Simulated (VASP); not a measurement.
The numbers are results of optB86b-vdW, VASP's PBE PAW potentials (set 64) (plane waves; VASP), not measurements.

VASP input:

**KPOINTS**
```
Automatic mesh
0
Gamma
7 7 4
0 0 0
```

**POSCAR**
```
SnSe2
1
    1.9089289079    -3.3063620736     0.0000000000
    1.9089289079     3.3063620736     0.0000000000
    0.0000000000     0.0000000000     6.1120733746
Sn Se
1 2
Direct
  0.0000000000   1.0000000000   0.0000000000
  0.3333330000   0.6666670000   0.2586295722
  0.6666670000   0.3333330000   0.7413704278
```

### INCAR
```
# general
SYSTEM  =SnSe2
PREC    =Accurate
ENCUT   =520   # plane-wave cut-off (eV)
LREAL   =.FALSE.   # projection in real space or not
LASPH   =.TRUE.   # aspherical one-centre terms

# electronic loop
EDIFF   =1E-7
NELM    =100
ALGO    =Normal
LMAXMIX =4

# smearing
ISMEAR  =0
SIGMA   =0.05   # width (eV)

# functional
GGA     =MK
LUSE_VDW=.TRUE.
AGGAC   =0.0
PARAM1  =0.1234
PARAM2  =1.0

# ions
IBRION  =2   # conjugate gradients
NSW     =30
ISIF    =4   # ions and shape, fixed volume
EDIFFG  =-0.01

# output
LWAVE   =.FALSE.
LCHARG  =.FALSE.
```

POTCAR, in this order: Sn_d Se (PBE.64 set). Program: vasp_std.

What VASP printed:

File OUTCAR:
```
 ion  position               nearest neighbor table
   1  0.000  0.000  0.000-   2 2.71   3 2.71   3 2.71   2 2.71   3 2.71   2 2.71
   2  0.333  0.667  0.259-   1 2.71   1 2.71   1 2.71
   3  0.667  0.333  0.741-   1 2.71   1 2.71   1 2.71
  LATTYP: Found a hexagonal cell.
 ALAT       =     3.8178580038
 C/A-ratio  =     1.6009168933
 Subroutine PRICEL returns:
 Original cell was already a primitive cell.
 Subroutine GETGRP returns: Found 12 space group operations
The static configuration has the point symmetry D_3d.
The dynamic configuration has the point symmetry D_3d.
 Subroutine INISYM returns: Found 12 space group operations
 Subroutine IBZKPT returns following result:
 Found     28 irreducible k-points:

 Following reciprocal coordinates:
            Coordinates               Weight
  0.000000  0.000000  0.000000      1.000000
  0.142857  0.000000  0.000000      6.000000
  0.285714  0.000000  0.000000      6.000000
  0.428571 -0.000000  0.000000      6.000000
  0.142857  0.142857  0.000000      6.000000
  0.285714  0.142857  0.000000     12.000000
  0.428571  0.142857  0.000000      6.000000
...
```

**OSZICAR**
```
       N       E                     dE             d eps       ncg     rms          rms(c)
DAV:   1     0.199664938568E+03    0.19966E+03   -0.12443E+04   952   0.173E+03
DAV:   2     0.150650237802E+02   -0.18460E+03   -0.18114E+03  1017   0.391E+02
DAV:   3    -0.523380000527E+01   -0.20299E+02   -0.19673E+02  1208   0.120E+02
DAV:   4    -0.586983568592E+01   -0.63604E+00   -0.63529E+00  1132   0.224E+01
DAV:   5    -0.588452493637E+01   -0.14689E-01   -0.14686E-01  1479   0.345E+00    0.482E+00
DAV:   6    -0.564200132276E+01    0.24252E+00   -0.62311E-01  1437   0.862E+00    0.313E+00
DAV:   7    -0.562771181571E+01    0.14290E-01   -0.14952E-01  1165   0.267E+00    0.995E-01
DAV:   8    -0.562813188604E+01   -0.42007E-03   -0.10948E-02  1193   0.107E+00    0.276E-01
DAV:   9    -0.562860256527E+01   -0.47068E-03   -0.14069E-03  1113   0.316E-01    0.835E-02
DAV:  10    -0.562860076548E+01    0.17998E-05   -0.11674E-04  1314   0.855E-02    0.327E-02
DAV:  11    -0.562862426225E+01   -0.23497E-04   -0.40883E-05  1066   0.439E-02    0.816E-03
DAV:  12    -0.562862394318E+01    0.31907E-06   -0.20250E-06  1347   0.126E-02    0.583E-03
DAV:  13    -0.562862402597E+01   -0.82786E-07   -0.11265E-06  1025   0.696E-03    0.151E-03
DAV:  14    -0.562862408801E+01   -0.62047E-07   -0.57162E-08   808   0.162E-03
   1 F= -.56286241E+01 E0= -.56286241E+01  d E =-.562862E+01
       N       E                     dE             d eps       ncg     rms          rms(c)
DAV:   1    -0.563360295528E+01   -0.49789E-02   -0.37048E-01   952   0.281E+00    0.167E-01
DAV:   2    -0.563515010001E+01   -0.15471E-02   -0.18054E-02  1231   0.722E-01    0.574E-02
DAV:   3    -0.563510589001E+01    0.44210E-04   -0.19509E-04  1069   0.105E-01    0.407E-02
DAV:   4    -0.563509315850E+01    0.12732E-04   -0.55142E-05  1228   0.514E-02    0.170E-02
DAV:   5    -0.563509067298E+01    0.24855E-05   -0.92709E-06  1125   0.247E-02    0.537E-03
DAV:   6    -0.563509041854E+01    0.25444E-06   -0.61722E-07  1180   0.728E-03    0.247E-03
DAV:   7    -0.563509049853E+01   -0.79990E-07   -0.23511E-07   770   0.427E-03
   2 F= -.56350905E+01 E0= -.56350905E+01  d E =-.646641E-02
       N       E                     dE             d eps       ncg     rms          rms(c)
DAV:   1    -0.563550216625E+01   -0.41175E-03   -0.56352E-01   952   0.346E+00    0.205E-01
DAV:   2    -0.563785721451E+01   -0.23550E-02   -0.27415E-02  1237   0.888E-01    0.700E-02
DAV:   3    -0.563779104593E+01    0.66169E-04   -0.29591E-04  1066   0.129E-01    0.496E-02
DAV:   4    -0.563777317586E+01    0.17870E-04   -0.82296E-05  1209   0.621E-02    0.209E-02
DAV:   5    -0.563777010358E+01    0.30723E-05   -0.13843E-05  1145   0.302E-02    0.650E-03
DAV:   6    -0.563776981091E+01    0.29267E-06   -0.98696E-07  1180   0.932E-03    0.292E-03
DAV:   7    -0.563776989621E+01   -0.85302E-07   -0.35722E-07   857   0.519E-03
   3 F= -.56377699E+01 E0= -.56377699E+01  d E =-.914581E-02
       N       E                     dE             d eps       ncg     rms          rms(c)
DAV:   1    -0.564898313407E+01   -0.11213E-01   -0.52859E-01   957   0.508E+00    0.549E-01
DAV:   2    -0.564364418197E+01    0.53390E-02   -0.32305E-02  1097   0.175E+00    0.316E-01
DAV:   3    -0.564098674840E+01    0.26574E-02   -0.50673E-03  1212   0.711E-01    0.127E-01
DAV:   4    -0.564072702523E+01    0.25972E-03   -0.90182E-04  1176   0.367E-01    0.358E-02
DAV:   5    -0.564072034415E+01    0.66811E-05   -0.13171E-04  1342   0.109E-01    0.139E-02
DAV:   6    -0.564072099651E+01   -0.65236E-06   -0.18230E-05  1051   0.451E-02    0.425E-03
DAV:   7    -0.564072115568E+01   -0.15916E-06   -0.14344E-06  1113   0.157E-02    0.170E-03
DAV:   8    -0.564072121322E+01   -0.57546E-07   -0.17804E-07   650   0.545E-03
   4 F= -.56407212E+01 E0= -.56407212E+01  d E =-.295132E-02
       N       E                     dE             d eps       ncg     rms          rms(c)
DAV:   1    -0.565529794403E+01   -0.14577E-01   -0.85467E-01   957   0.645E+00    0.698E-01
DAV:   2    -0.564682476355E+01    0.84732E-02   -0.51880E-02  1082   0.217E+00    0.403E-01
DAV:   3    -0.564252336112E+01    0.43014E-02   -0.82561E-03  1187   0.824E-01    0.159E-01
DAV:   4    -0.564211315396E+01    0.41021E-03   -0.13853E-03  1128   0.455E-01    0.460E-02
DAV:   5    -0.564210170707E+01    0.11447E-04   -0.21108E-04  1392   0.140E-01    0.180E-02
DAV:   6    -0.564210271072E+01   -0.10036E-05   -0.29233E-05  1045   0.572E-02    0.552E-03
DAV:   7    -0.564210294570E+01   -0.23498E-06   -0.23412E-06  1099   0.206E-02    0.215E-03
DAV:   8    -0.564210302365E+01   -0.77947E-07   -0.33069E-07   943   0.696E-03
   5 F= -.56421030E+01 E0= -.56421030E+01  d E =-.433313E-02
```

OUTCAR:
```
------------------------ aborting loop because EDIFF is reached ----------------------------------------
  FORCE on cell =-STRESS in cart. coord.  units (eV):
  Direction    XX          YY          ZZ          XY          YZ          ZX
  --------------------------------------------------------------------------------------
  Total        0.2852685      0.2852686      0.2759407      0.0000000     -0.0000000      0.0000000
  in kB        5.9238724      5.9238733      5.7301724      0.0000000     -0.0000000      0.0000000
  external PRESSURE =       5.8593060 kB  Pullay stress =       0.0000000 kB
  volume of cell :       77.15
      direct lattice vectors                 reciprocal lattice vectors
     1.925418581 -3.334923064 -0.000000000     0.259683793 -0.149928496  0.000000000
     1.925418581  3.334923064  0.000000000     0.259683793  0.149928496 -0.000000000
     0.000000000  0.000000000  6.007831543    -0.000000000 -0.000000000  0.166449407
 POSITION                                       TOTAL-FORCE (eV/Angst)
 -----------------------------------------------------------------------------------
      0.00000     -0.00000     -0.00000        -0.000000      0.000000      0.000000
      1.92542      1.11164      1.59908         0.000000      0.000000      0.000275
      1.92542     -1.11164      4.40875         0.000000     -0.000000     -0.000275
 -----------------------------------------------------------------------------------
    total drift:                               -0.000000      0.000000      0.000000
  FREE ENERGIE OF THE ION-ELECTRON SYSTEM (eV)
  ---------------------------------------------------
  free  energy   TOTEN  =        -5.6421030236 eV

  energy  without entropy=       -5.6421030236  energy(sigma->0) =       -5.64210302

 reached required accuracy - stopping structural energy minimisation
```
(Selected blocks of OUTCAR.)

File CONTCAR:
```
SnSe2
   1.00000000000000
     1.9254185806939879   -3.3349230642869929   -0.0000000000000000
     1.9254185806939879    3.3349230642869929    0.0000000000000000
     0.0000000000000000    0.0000000000000000    6.0078315434555805
  Sn              Se
     1     2
Direct
     0.0000000000000000    0.0000000000000000    0.0000000000000000
     0.3333330000000032    0.6666669999999968    0.2661662939965769
     0.6666669999999968    0.3333330000000032    0.7338337060034230
```

File OUTCAR:
```
 val. band max:        4.2624363433   @ k =   0.1429   0.0000   0.0000

 cond. band min:       4.7226553505   @ k =  -0.0000   0.4286   0.2500


 Fermi energy:         4.4923620242

 k-point     1 :       0.0000    0.0000    0.0000
  band No.  band energies     occupation
      1     -17.0790      2.00000
      2     -17.0790      2.00000
      3     -17.0446      2.00000
      4     -17.0342      2.00000
      5     -17.0342      2.00000
      6      -9.6078      2.00000
      7      -7.9246      2.00000
      8      -2.2210      2.00000
      9       3.5720      2.00000
     10       3.5720      2.00000
     11       3.7335      2.00000
     12       3.7335      2.00000
     13       4.1814      2.00000
     14       4.8700      0.00000
     15       7.1866      0.00000
     16       8.7089      0.00000
     17       8.7090      0.00000

 k-point     2 :       0.1429    0.0000    0.0000
  band No.  band energies     occupation
      1     -17.0863      2.00000
      2     -17.0725      2.00000
      3     -17.0408      2.00000
      4     -17.0375      2.00000
      5     -17.0335      2.00000
      6      -9.4180      2.00000
      7      -7.8137      2.00000
      8      -2.1578      2.00000
      9       1.8576      2.00000
     10       2.8057      2.00000
     11       2.8744      2.00000
     12       4.0579      2.00000
     13       4.2624      2.00000
     14       6.0815      0.00000
     15       7.7957      0.00000
     16       8.5068      0.00000
     17       8.9651      0.00000

 k-point     3 :       0.2857    0.0000    0.0000
  band No.  band energies     occupation
      1     -17.1054      2.00000
      2     -17.0622      2.00000
      3     -17.0483      2.00000
      4     -17.0276      2.00000
      5     -17.0259      2.00000
      6      -8.8936      2.00000
      7      -7.5863      2.00000
      8      -2.2618      2.00000
      9       0.4236      2.00000
     10       1.5184      2.00000
     11       2.1306      2.00000
...
```

Unless said otherwise, spin-orbit coupling is left out, though it shifts the bands of the heavy elements here.

The compound is SnSe2 in the 1T layered structure. This cell is one point of a volume scan, at 0.97 of the reference volume. Symmetry was kept, so distortions that lower it aren't found.
